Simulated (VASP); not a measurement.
Method: PBE GGA, VASP's PBE PAW potentials (set 64) (plane waves; VASP 6.6.1).

VASP input:

File POSCAR:
```
Pt
1
    0.0000000000     8.0363055248     8.0363055248
    8.0363055248     0.0000000000     8.0363055248
    8.0363055248     8.0363055248     0.0000000000
Pt
64
Direct
  0.0000000000   0.0000000000   0.0000000000
  0.0000000000   0.0000000000   0.2500000000
  0.0000000000   0.0000000000   0.5000000000
  0.0000000000   0.0000000000   0.7500000000
  0.0000000000   0.2500000000   0.0000000000
  0.0000000000   0.2500000000   0.2500000000
  0.0000000000   0.2500000000   0.5000000000
  0.0000000000   0.2500000000   0.7500000000
  0.0000000000   0.5000000000   0.0000000000
  0.0000000000   0.5000000000   0.2500000000
  0.0000000000   0.5000000000   0.5000000000
  0.0000000000   0.5000000000   0.7500000000
  0.0000000000   0.7500000000   0.0000000000
  0.0000000000   0.7500000000   0.2500000000
  0.0000000000   0.7500000000   0.5000000000
  0.0000000000   0.7500000000   0.7500000000
  0.2500000000   0.0000000000   0.0000000000
  0.2500000000   0.0000000000   0.2500000000
  0.2500000000   0.0000000000   0.5000000000
  0.2500000000   0.0000000000   0.7500000000
  0.2500000000   0.2500000000   0.0000000000
  0.2500000000   0.2500000000   0.2500000000
  0.2500000000   0.2500000000   0.5000000000
  0.2500000000   0.2500000000   0.7500000000
  0.2500000000   0.5000000000   0.0000000000
  0.2500000000   0.5000000000   0.2500000000
  0.2500000000   0.5000000000   0.5000000000
  0.2500000000   0.5000000000   0.7500000000
  0.2500000000   0.7500000000   0.0000000000
  0.2500000000   0.7500000000   0.2500000000
  0.2500000000   0.7500000000   0.5000000000
  0.2500000000   0.7500000000   0.7500000000
  0.5000000000   0.0000000000   0.0000000000
  0.5000000000   0.0000000000   0.2500000000
  0.5000000000   0.0000000000   0.5000000000
  0.5000000000   0.0000000000   0.7500000000
  0.5000000000   0.2500000000   0.0000000000
  0.5000000000   0.2500000000   0.2500000000
  0.5000000000   0.2500000000   0.5000000000
  0.5000000000   0.2500000000   0.7500000000
  0.5000000000   0.5000000000   0.0000000000
  0.5000000000   0.5000000000   0.2500000000
  0.5000000000   0.5000000000   0.5000000000
  0.5000000000   0.5000000000   0.7500000000
  0.5000000000   0.7500000000   0.0000000000
  0.5000000000   0.7500000000   0.2500000000
  0.5000000000   0.7500000000   0.5000000000
  0.5000000000   0.7500000000   0.7500000000
  0.7500000000   0.0000000000   0.0000000000
  0.7500000000   0.0000000000   0.2500000000
  0.7500000000   0.0000000000   0.5000000000
  0.7500000000   0.0000000000   0.7500000000
  0.7500000000   0.2500000000   0.0000000000
  0.7500000000   0.2500000000   0.2500000000
  0.7500000000   0.2500000000   0.5000000000
  0.7500000000   0.2500000000   0.7500000000
  0.7500000000   0.5000000000   0.0000000000
  0.7500000000   0.5000000000   0.2500000000
  0.7500000000   0.5000000000   0.5000000000
  0.7500000000   0.5000000000   0.7500000000
  0.7500000000   0.7500000000   0.0000000000
  0.7500000000   0.7500000000   0.2500000000
  0.7500000000   0.7500000000   0.5000000000
  0.7500000000   0.7500000000   0.7500000000
```

**INCAR**
```
ALGO  =  Normal
EDIFF  =  1E-7
ENCUT  =  400
GGA  =  PE
IBRION  =  6
ISIF  =  2
ISMEAR  =  1
LASPH  =  T
LCHARG  =  F
LMAXMIX  =  6
LPHON_DISPERSION  =  T
LREAL  =  F
LWAVE  =  F
NELM  =  100
NFREE  =  2
NSW  =  1
POTIM  =  0.015
PREC  =  Accurate
SIGMA  =  0.1
SYSTEM  =  Pt
```

KPOINTS:
```
Automatic mesh
0
Gamma
3 3 3
0 0 0
```

QPOINTS:
```
k-points along high-symmetry lines
13
Line-mode
Cartesian
  0.000000   0.000000   0.000000 ! GAMMA
  0.000000   0.248871   0.000000 ! X

  0.000000   0.248871   0.000000 ! X
  0.062218   0.248871   0.062218 ! U

  0.186653   0.186653   0.000000 ! K
  0.000000   0.000000   0.000000 ! GAMMA

  0.000000   0.000000   0.000000 ! GAMMA
  0.124435   0.124435   0.124435 ! L

  0.124435   0.124435   0.124435 ! L
  0.124435   0.248871   0.000000 ! W

  0.124435   0.248871   0.000000 ! W
  0.000000   0.248871   0.000000 ! X
```

POTCAR, in this order: Pt (PBE.64 set). Program: vasp_std.

Output of the run:

OUTCAR:
```
 ion  position               nearest neighbor table
   1  0.000  0.000  0.000-   2 2.84   4 2.84   5 2.84   8 2.84  13 2.84  14 2.84  17 2.84  20 2.84
                            29 2.84  49 2.84  50 2.84  53 2.84
   2  0.000  0.000  0.250-   1 2.84   3 2.84   5 2.84   6 2.84  14 2.84  15 2.84  17 2.84  18 2.84
                            30 2.84  50 2.84  51 2.84  54 2.84
   3  0.000  0.000  0.500-   2 2.84   4 2.84   6 2.84   7 2.84  15 2.84  16 2.84  18 2.84  19 2.84
                            31 2.84  51 2.84  52 2.84  55 2.84
   4  0.000  0.000  0.750-   1 2.84   3 2.84   7 2.84   8 2.84  13 2.84  16 2.84  19 2.84  20 2.84
                            32 2.84  49 2.84  52 2.84  56 2.84
   5  0.000  0.250  0.000-   1 2.84   2 2.84   6 2.84   8 2.84   9 2.84  12 2.84  17 2.84  21 2.84
                            24 2.84  53 2.84  54 2.84  57 2.84
   6  0.000  0.250  0.250-   2 2.84   3 2.84   5 2.84   7 2.84   9 2.84  10 2.84  18 2.84  21 2.84
                            22 2.84  54 2.84  55 2.84  58 2.84
   7  0.000  0.250  0.500-   3 2.84   4 2.84   6 2.84   8 2.84  10 2.84  11 2.84  19 2.84  22 2.84
                            23 2.84  55 2.84  56 2.84  59 2.84
   8  0.000  0.250  0.750-   1 2.84   4 2.84   5 2.84   7 2.84  11 2.84  12 2.84  20 2.84  23 2.84
                            24 2.84  53 2.84  56 2.84  60 2.84
   9  0.000  0.500  0.000-   5 2.84   6 2.84  10 2.84  12 2.84  13 2.84  16 2.84  21 2.84  25 2.84
                            28 2.84  57 2.84  58 2.84  61 2.84
  10  0.000  0.500  0.250-   6 2.84   7 2.84   9 2.84  11 2.84  13 2.84  14 2.84  22 2.84  25 2.84
                            26 2.84  58 2.84  59 2.84  62 2.84
  11  0.000  0.500  0.500-   7 2.84   8 2.84  10 2.84  12 2.84  14 2.84  15 2.84  23 2.84  26 2.84
                            27 2.84  59 2.84  60 2.84  63 2.84
  12  0.000  0.500  0.750-   5 2.84   8 2.84   9 2.84  11 2.84  15 2.84  16 2.84  24 2.84  27 2.84
                            28 2.84  57 2.84  60 2.84  64 2.84
  13  0.000  0.750  0.000-   1 2.84   4 2.84   9 2.84  10 2.84  14 2.84  16 2.84  25 2.84  29 2.84
                            32 2.84  49 2.84  61 2.84  62 2.84
  14  0.000  0.750  0.250-   1 2.84   2 2.84  10 2.84  11 2.84  13 2.84  15 2.84  26 2.84  29 2.84
                            30 2.84  50 2.84  62 2.84  63 2.84
  15  0.000  0.750  0.500-   2 2.84   3 2.84  11 2.84  12 2.84  14 2.84  16 2.84  27 2.84  30 2.84
                            31 2.84  51 2.84  63 2.84  64 2.84
  16  0.000  0.750  0.750-   3 2.84   4 2.84   9 2.84  12 2.84  13 2.84  15 2.84  28 2.84  31 2.84
                            32 2.84  52 2.84  61 2.84  64 2.84
  17  0.250  0.000  0.000-   1 2.84   2 2.84   5 2.84  18 2.84  20 2.84  21 2.84  24 2.84  29 2.84
                            30 2.84  33 2.84  36 2.84  45 2.84
  18  0.250  0.000  0.250-   2 2.84   3 2.84   6 2.84  17 2.84  19 2.84  21 2.84  22 2.84  30 2.84
                            31 2.84  33 2.84  34 2.84  46 2.84
  19  0.250  0.000  0.500-   3 2.84   4 2.84   7 2.84  18 2.84  20 2.84  22 2.84  23 2.84  31 2.84
                            32 2.84  34 2.84  35 2.84  47 2.84
  20  0.250  0.000  0.750-   1 2.84   4 2.84   8 2.84  17 2.84  19 2.84  23 2.84  24 2.84  29 2.84
...
```

**OSZICAR**
```
       N       E                     dE             d eps       ncg     rms          rms(c)
DAV:   1     0.360781166460E+04    0.36078E+04   -0.27544E+05  3072   0.130E+03
DAV:   2    -0.222457115054E+03   -0.38303E+04   -0.36278E+04  3304   0.313E+02
DAV:   3    -0.407758181152E+03   -0.18530E+03   -0.16577E+03  3376   0.598E+01
DAV:   4    -0.413489136159E+03   -0.57310E+01   -0.56281E+01  3464   0.993E+00
DAV:   5    -0.413634356632E+03   -0.14522E+00   -0.14507E+00  3688   0.138E+00    0.832E+01
DAV:   6    -0.391456011260E+03    0.22178E+02   -0.54617E+01  3184   0.134E+01    0.443E+01
DAV:   7    -0.389645599273E+03    0.18104E+01   -0.96546E+00  3352   0.533E+00    0.145E+01
DAV:   8    -0.389422288997E+03    0.22331E+00   -0.92701E-01  3144   0.171E+00    0.351E+00
DAV:   9    -0.389415420497E+03    0.68685E-02   -0.56581E-03  3448   0.127E-01    0.325E-01
DAV:  10    -0.389415967233E+03   -0.54674E-03   -0.22064E-04  3256   0.308E-02    0.420E-02
DAV:  11    -0.389415991826E+03   -0.24593E-04   -0.18245E-05  3512   0.667E-03    0.104E-02
DAV:  12    -0.389415988478E+03    0.33473E-05   -0.29878E-07  2320   0.109E-03    0.313E-03
DAV:  13    -0.389415986683E+03    0.17953E-05   -0.27818E-08  1712   0.271E-04    0.739E-04
DAV:  14    -0.389415986319E+03    0.36461E-06   -0.67397E-09  1648   0.132E-04    0.910E-05
DAV:  15    -0.389415986295E+03    0.23880E-07   -0.22980E-09  1656   0.611E-05
   1 F= -.38941599E+03 E0= -.38937339E+03  d E =-.127778E+00
 Found     1 degrees of freedom:
       N       E                     dE             d eps       ncg     rms          rms(c)
DAV:   1    -0.389413847497E+03    0.21388E-02   -0.12447E+00  4656   0.146E+00    0.119E-01
DAV:   2    -0.389415231695E+03   -0.13842E-02   -0.13704E-02  4792   0.201E-01    0.135E-01
DAV:   3    -0.389415174652E+03    0.57043E-04   -0.40132E-04  5024   0.445E-02    0.742E-02
DAV:   4    -0.389415134635E+03    0.40017E-04   -0.14274E-04  4960   0.325E-02    0.944E-02
DAV:   5    -0.389415111183E+03    0.23452E-04   -0.13509E-04  4864   0.345E-02    0.808E-02
DAV:   6    -0.389415084651E+03    0.26531E-04   -0.16211E-04  4864   0.325E-02    0.494E-02
DAV:   7    -0.389415069438E+03    0.15213E-04   -0.42227E-05  4864   0.196E-02    0.121E-02
DAV:   8    -0.389415067964E+03    0.14741E-05   -0.42341E-06  4808   0.479E-03    0.960E-03
DAV:   9    -0.389415067017E+03    0.94670E-06   -0.12741E-06  4816   0.317E-03    0.609E-03
DAV:  10    -0.389415066527E+03    0.48964E-06   -0.13375E-06  4832   0.230E-03    0.534E-03
DAV:  11    -0.389415066256E+03    0.27166E-06   -0.61191E-07  4808   0.178E-03    0.214E-03
DAV:  12    -0.389415066229E+03    0.27161E-07   -0.11913E-07  2528   0.899E-04
   2 F= -.38941507E+03 E0= -.38937247E+03  d E =-.127777E+00
       N       E                     dE             d eps       ncg     rms          rms(c)
DAV:   1    -0.389410815084E+03    0.42512E-02   -0.44174E+00  4608   0.258E+00    0.233E-01
DAV:   2    -0.389415684267E+03   -0.48692E-02   -0.48036E-02  4816   0.380E-01    0.272E-01
DAV:   3    -0.389415452096E+03    0.23217E-03   -0.13968E-03  5032   0.851E-02    0.147E-01
DAV:   4    -0.389415300117E+03    0.15198E-03   -0.56374E-04  4936   0.621E-02    0.181E-01
DAV:   5    -0.389415212994E+03    0.87123E-04   -0.54595E-04  4848   0.701E-02    0.150E-01
DAV:   6    -0.389415142011E+03    0.70982E-04   -0.54954E-04  4856   0.626E-02    0.978E-02
DAV:   7    -0.389415078693E+03    0.63318E-04   -0.15146E-04  4840   0.378E-02    0.225E-02
DAV:   8    -0.389415072551E+03    0.61420E-05   -0.17694E-05  4792   0.944E-03    0.186E-02
DAV:   9    -0.389415068487E+03    0.40642E-05   -0.59543E-06  4824   0.644E-03    0.105E-02
DAV:  10    -0.389415066874E+03    0.16124E-05   -0.50194E-06  4840   0.410E-03    0.815E-03
DAV:  11    -0.389415066350E+03    0.52459E-06   -0.13196E-06  4896   0.287E-03    0.428E-03
DAV:  12    -0.389415066266E+03    0.83972E-07   -0.34689E-07  3880   0.168E-03
   3 F= -.38941507E+03 E0= -.38937247E+03  d E =-.127777E+00
```

File OUTCAR:
```
------------------------ aborting loop because EDIFF is reached ----------------------------------------
  FORCE on cell =-STRESS in cart. coord.  units (eV):
  Direction    XX          YY          ZZ          XY          YZ          ZX
  --------------------------------------------------------------------------------------
  Total      -54.9656671    -54.9658254    -54.9658254      0.0000000      0.0000000      0.0000000
  in kB      -84.8404126    -84.8406570    -84.8406570      0.0000000      0.0000000      0.0000000
  external PRESSURE =     -84.8405755 kB  Pullay stress =       0.0000000 kB
  volume of cell :     1038.00
      direct lattice vectors                 reciprocal lattice vectors
     0.000000000  8.036305525  8.036305525    -0.062217644  0.062217644  0.062217644
     8.036305525  0.000000000  8.036305525     0.062217644 -0.062217644  0.062217644
     8.036305525  8.036305525  0.000000000     0.062217644  0.062217644 -0.062217644
 POSITION                                       TOTAL-FORCE (eV/Angst)
 -----------------------------------------------------------------------------------
     -0.01500      0.00000      0.00000         0.123267     -0.000000      0.000000
      2.00908      2.00908      0.00000        -0.016829     -0.019528      0.000000
      4.01815      4.01815      0.00000         0.004356      0.003528      0.000000
      6.02723      6.02723      0.00000        -0.017722     -0.020657      0.000000
      2.00908      0.00000      2.00908        -0.016829     -0.000000     -0.019528
      4.01815      2.00908      2.00908        -0.001257     -0.000780     -0.000780
      6.02723      4.01815      2.00908        -0.000173     -0.000794      0.000791
      8.03631      6.02723      2.00908         0.003840     -0.000019      0.000019
      4.01815      0.00000      4.01815         0.004356     -0.000000      0.003528
      6.02723      2.00908      4.01815        -0.000173      0.000791     -0.000794
      8.03631      4.01815      4.01815         0.000603     -0.000000      0.000000
     10.04538      6.02723      4.01815        -0.000173      0.000791     -0.000781
      6.02723      0.00000      6.02723        -0.017722     -0.000000     -0.020657
      8.03631      2.00908      6.02723         0.003840      0.000019     -0.000019
     10.04538      4.01815      6.02723        -0.000173     -0.000781      0.000791
     12.05446      6.02723      6.02723        -0.001295     -0.000798     -0.000798
      0.00000      2.00908      2.00908         0.003840      0.000019      0.000019
      2.00908      4.01815      2.00908        -0.000173     -0.000781     -0.000791
      4.01815      6.02723      2.00908        -0.001295     -0.000798      0.000798
      6.02723      8.03631      2.00908        -0.017722     -0.000000      0.020657
      2.00908      2.00908      4.01815        -0.000173     -0.000791     -0.000781
      4.01815      4.01815      4.01815        -0.001153     -0.000000     -0.000000
      6.02723      6.02723      4.01815        -0.000173     -0.000791      0.000794
      8.03631      8.03631      4.01815         0.000478     -0.000000     -0.000016
      4.01815      2.00908      6.02723        -0.001295      0.000798     -0.000798
      6.02723      4.01815      6.02723        -0.000173      0.000794     -0.000791
      8.03631      6.02723      6.02723         0.000780     -0.000013     -0.000013
     10.04538      8.03631      6.02723         0.000235     -0.000000      0.000303
      6.02723      2.00908      8.03631        -0.017722      0.020657      0.000000
      8.03631      4.01815      8.03631         0.000478     -0.000016      0.000000
     10.04538      6.02723      8.03631         0.000235      0.000303      0.000000
     12.05446      8.03631      8.03631        -0.004138     -0.000000      0.000000
      0.00000      4.01815      4.01815         0.000603     -0.000000      0.000000
      2.00908      6.02723      4.01815        -0.000173      0.000791      0.000781
      4.01815      8.03631      4.01815         0.004356     -0.000000     -0.003528
      6.02723     10.04538      4.01815        -0.000173      0.000791      0.000794
      2.00908      4.01815      6.02723        -0.000173      0.000781      0.000791
      4.01815      6.02723      6.02723        -0.001257      0.000780      0.000780
      6.02723      8.03631      6.02723         0.000212     -0.000000     -0.000313
      8.03631     10.04538      6.02723         0.000780      0.000013     -0.000013
      4.01815      4.01815      8.03631         0.004356     -0.003528      0.000000
      6.02723      6.02723      8.03631         0.000212     -0.000313      0.000000
      8.03631      8.03631      8.03631        -0.002373     -0.000000      0.000000
     10.04538     10.04538      8.03631         0.000235     -0.000303      0.000000
      6.02723      4.01815     10.04538        -0.000173      0.000794      0.000791
      8.03631      6.02723     10.04538         0.000780     -0.000013      0.000013
     10.04538      8.03631     10.04538         0.000235     -0.000000     -0.000303
     12.05446     10.04538     10.04538        -0.001295      0.000798      0.000798
      0.00000      6.02723      6.02723         0.003840     -0.000019     -0.000019
      2.00908      8.03631      6.02723        -0.016829     -0.000000      0.019528
      4.01815     10.04538      6.02723        -0.001257     -0.000780      0.000780
      6.02723     12.05446      6.02723        -0.000173     -0.000794     -0.000791
      2.00908      6.02723      8.03631        -0.016829      0.019528      0.000000
      4.01815      8.03631      8.03631        -0.004082     -0.000000      0.000000
      6.02723     10.04538      8.03631         0.000212      0.000313      0.000000
      8.03631     12.05446      8.03631         0.000478      0.000016      0.000000
      4.01815      6.02723     10.04538        -0.001257      0.000780     -0.000780
      6.02723      8.03631     10.04538         0.000212     -0.000000      0.000313
      8.03631     10.04538     10.04538         0.000780      0.000013      0.000013
     10.04538     12.05446     10.04538        -0.000173      0.000781     -0.000791
      6.02723      6.02723     12.05446        -0.000173     -0.000791     -0.000794
      8.03631      8.03631     12.05446         0.000478     -0.000000      0.000016
     10.04538     10.04538     12.05446        -0.000173     -0.000791      0.000781
     12.05446     12.05446     12.05446        -0.001153     -0.000000      0.000000
 -----------------------------------------------------------------------------------
    total drift:                                0.000803     -0.000000     -0.000000
  FREE ENERGIE OF THE ION-ELECTRON SYSTEM (eV)
  ---------------------------------------------------
  free  energy   TOTEN  =      -389.4150662658 eV

  energy  without entropy=     -389.2872888812  energy(sigma->0) =     -389.37247380
```
(Selected blocks of OUTCAR.)

The cell is a supercell, built from Pt (fcc).
